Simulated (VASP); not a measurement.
Level of theory: PBE GGA, VASP's PBE PAW potentials (set 64) (plane waves; VASP).

Input for VASP

KPOINTS:
```
K-points
0
G
 8 8 4
0 0 0
```

INCAR:
```
# general
SYSTEM   =  SnS2
PREC     =  Accurate
ENCUT    =  480   # plane-wave cut-off (eV)
LREAL    =  .False.
LASPH    =  .True.

# electronic loop
EDIFF    =  1E-7   # SCF stop (eV)
NELM     =  100   # most electronic steps
ALGO     =  Normal
LMAXMIX  =  4

# smearing
ISMEAR   =  0   # Gaussian
SIGMA    =  0.05   # width (eV)

# functional
GGA      =  PE   # PBE

# ions
ISIF     =  2   # forces and stress, cell fixed

# output
LWAVE    =  .False.
LCHARG   =  .False.
```

**POSCAR**
```
SnS2
1.0
  1.8498950655  -3.2041125291   0.0000000000
  1.8498950655   3.2041125291   0.0000000000
  0.0000000000   0.0000000000   6.8041440780
Sn S
1 2
Direct
  0.0000000000   0.0000000000   0.0000000000
  0.3333330000   0.6666670000   0.2173677671
  0.6666670000   0.3333330000   0.7899806957
```

POTCAR, in this order: Sn_d S (PBE.64 set). Program: vasp_std.

Output of the run:

### OSZICAR
```
       N       E                     dE             d eps       ncg     rms          rms(c)
DAV:   1     0.199605514948E+03    0.19961E+03   -0.12013E+04  1195   0.162E+03
DAV:   2     0.875647183013E+01   -0.19085E+03   -0.18696E+03  1331   0.390E+02
DAV:   3    -0.130565236951E+02   -0.21813E+02   -0.21326E+02  1472   0.125E+02
DAV:   4    -0.137209047785E+02   -0.66438E+00   -0.66375E+00  1563   0.235E+01
DAV:   5    -0.137402929148E+02   -0.19388E-01   -0.19386E-01  1889   0.381E+00    0.832E+00
DAV:   6    -0.132367737113E+02    0.50352E+00   -0.12330E+00  1811   0.126E+01    0.608E+00
DAV:   7    -0.132115956597E+02    0.25178E-01   -0.31378E-01  1593   0.394E+00    0.192E+00
DAV:   8    -0.132105418838E+02    0.10538E-02   -0.30803E-02  1621   0.191E+00    0.622E-01
DAV:   9    -0.132110065733E+02   -0.46469E-03   -0.25956E-03  1564   0.435E-01    0.146E-01
DAV:  10    -0.132110089346E+02   -0.23613E-05   -0.33289E-04  1720   0.165E-01    0.803E-02
DAV:  11    -0.132110660063E+02   -0.57072E-04   -0.81308E-05  1419   0.597E-02    0.150E-02
DAV:  12    -0.132110695388E+02   -0.35325E-05   -0.44739E-06  1700   0.163E-02    0.168E-02
DAV:  13    -0.132110717121E+02   -0.21733E-05   -0.38439E-06  1391   0.148E-02    0.315E-03
DAV:  14    -0.132110717225E+02   -0.10356E-07   -0.21345E-07  1637   0.315E-03
   1 F= -.13211072E+02 E0= -.13211072E+02  d E =-.119283E-13
```

OUTCAR:
```
------------------------ aborting loop because EDIFF is reached ----------------------------------------
  FORCE on cell =-STRESS in cart. coord.  units (eV):
  Direction    XX          YY          ZZ          XY          YZ          ZX
  --------------------------------------------------------------------------------------
  Total        0.3565525      0.3565526      0.7288308     -0.0000000     -0.0000000      0.0000000
  in kB        7.0823233      7.0823246     14.4770131     -0.0000000     -0.0000000      0.0000000
  external PRESSURE =       9.5472203 kB  Pullay stress =       0.0000000 kB
  volume of cell :       80.66
      direct lattice vectors                 reciprocal lattice vectors
     1.849895065 -3.204112529  0.000000000     0.270285601 -0.156049451  0.000000000
     1.849895065  3.204112529  0.000000000     0.270285601  0.156049451  0.000000000
     0.000000000  0.000000000  6.804144078     0.000000000  0.000000000  0.146969257
 POSITION                                       TOTAL-FORCE (eV/Angst)
 -----------------------------------------------------------------------------------
      0.00000      0.00000      0.00000        -0.000000     -0.000000      0.438734
      1.84990      1.06804      1.47900         0.000000     -0.000000      0.035909
      1.84990     -1.06804      5.37514        -0.000000      0.000000     -0.474643
 -----------------------------------------------------------------------------------
    total drift:                               -0.000000     -0.000012     -0.000104
  FREE ENERGIE OF THE ION-ELECTRON SYSTEM (eV)
  ---------------------------------------------------
  free  energy   TOTEN  =       -13.2110717225 eV

  energy  without entropy=      -13.2110717225  energy(sigma->0) =      -13.21107172
```
(Selected blocks of OUTCAR.)

File OUTCAR:
```
 val. band max:        2.6894499706   @ k =   0.1250  -0.0000   0.2500

 cond. band min:       4.3022246493   @ k =   0.5000  -0.0000   0.5000


 Fermi energy:         2.9401549112

 k-point     1 :       0.0000    0.0000    0.0000
  band No.  band energies     occupation
      1     -18.0360      2.00000
      2     -18.0360      2.00000
      3     -18.0021      2.00000
      4     -17.9758      2.00000
      5     -17.9758      2.00000
      6     -10.6561      2.00000
      7      -8.8288      2.00000
      8      -2.1888      2.00000
      9       2.1422      2.00000
     10       2.1422      2.00000
     11       2.3769      2.00000
     12       2.5734      2.00000
     13       2.5734      2.00000
     14       4.7974      0.00000
     15       6.4624      0.00000
     16       8.1137      0.00000
     17       8.1137      0.00000

 k-point     2 :       0.1250   -0.0000    0.0000
  band No.  band energies     occupation
      1     -18.0452      2.00000
      2     -18.0286      2.00000
      3     -17.9960      2.00000
      4     -17.9803      2.00000
      5     -17.9745      2.00000
      6     -10.4898      2.00000
      7      -8.7141      2.00000
      8      -2.2321      2.00000
      9       1.0466      2.00000
     10       1.7129      2.00000
     11       1.9664      2.00000
     12       2.4046      2.00000
     13       2.6856      2.00000
     14       5.4364      0.00000
     15       7.1155      0.00000
     16       7.9620      0.00000
     17       8.4714      0.00000

 k-point     3 :       0.2500   -0.0000    0.0000
  band No.  band energies     occupation
      1     -18.0705      2.00000
      2     -18.0159      2.00000
      3     -17.9948      2.00000
      4     -17.9747      2.00000
      5     -17.9661      2.00000
      6     -10.0141      2.00000
      7      -8.4386      2.00000
      8      -2.6222      2.00000
      9      -0.3240      2.00000
     10       0.9796      2.00000
     11       1.0677      2.00000
...
```

Without a dispersion term in the relaxation, distances and binding between the weakly bound layers, chains or molecules are unreliable, and so is what depends on them. Unless said otherwise, spin-orbit coupling is left out, though it shifts the bands of the heavy elements here.

The compound is SnS2 in the 1T layered structure. This cell was strained or had an atom moved on purpose.
